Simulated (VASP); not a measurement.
# Ti2Tl: single point with PBE

Ti2Tl:

```
Ti Tl
1.0
     0.00000    3.25880    3.25880
     3.25880    0.00000    3.25880
     3.25880    3.25880    0.00000
Ti Tl
2 1
Cartesian
  1.6294 1.6294 1.6294
  4.8882 4.8882 4.8882
  0.0000 0.0000 0.0000
```

The cell was built by a generator and needn't be a form met in nature.

```yaml
Program: VASP 6.6.1
Task: single point
Functional: PBE
Potentials_or_basis: VASP PAW PBE potentials, release 64 (Ti_sv, Tl_d)
Cutoff: 520 eV
k_mesh: 12 × 12 × 12
Occupations: gaussian, width 0.1 eV
Spin: collinear spin, typed start
Starting_moments: "[0.89, 0.89, 0.0] μB"
Dipole_correction: no
Further_INCAR_settings: ALGO = Fast; EDIFF = 1e-07; NBANDS = 30
```

```json
{"Pressure": "0.0 GPa", "Band gap on the k mesh": "none (metal or under the smearing width)", "Net moment": "2.08 μB per cell", "Site moments": "Ti +0.80; Tl -0.03 μB", "Valence electrons inside the program's atomic spheres": "Ti 10.10; Tl 11.62"}
```

Levels at points of the mesh, in eV from the Fermi level:
Spin up:
| k point | band 15 | band 16 | band 17 | band 18 | band 19 | band 20 | band 21 | band 22 | band 23 | band 24 |
| --- | --- | --- | --- | --- | --- | --- | --- | --- | --- | --- |
| (0.00, 0.00, 0.00) | -1.76 | -1.76 | -1.76 | -1.06 | -1.06 | 1.57 | 1.57 | 1.57 | 1.74 | 1.74 |
| (0.50, 0.00, 0.00) | -3.52 | -1.31 | -1.31 | -0.20 | -0.20 | 0.27 | 0.27 | 0.40 | 0.76 | 0.76 |
| (0.50, 0.50, 0.00) | -3.72 | -1.05 | -0.92 | -0.76 | -0.57 | -0.57 | 0.91 | 0.91 | 1.04 | 1.04 |
Spin down:
| k point | band 13 | band 14 | band 15 | band 16 | band 17 | band 18 | band 19 | band 20 | band 21 | band 22 |
| --- | --- | --- | --- | --- | --- | --- | --- | --- | --- | --- |
| (0.00, 0.00, 0.00) | -11.27 | -8.37 | -1.50 | -1.50 | -1.50 | 0.11 | 0.11 | 2.00 | 2.00 | 2.00 |
| (0.50, 0.00, 0.00) | -11.25 | -7.11 | -3.17 | -0.84 | -0.84 | 0.73 | 0.73 | 0.81 | 1.15 | 1.15 |
| (0.50, 0.50, 0.00) | -11.20 | -6.69 | -3.20 | -0.57 | -0.31 | -0.31 | 0.16 | 0.35 | 1.36 | 1.36 |

It took 5.5 min on 1 thread of Intel(R) Xeon(R) 6975P-C (Granite Rapids), on a shared host, peak memory 0.39 GiB.

Spin-orbit coupling is left out, which matters for the levels of Tl.
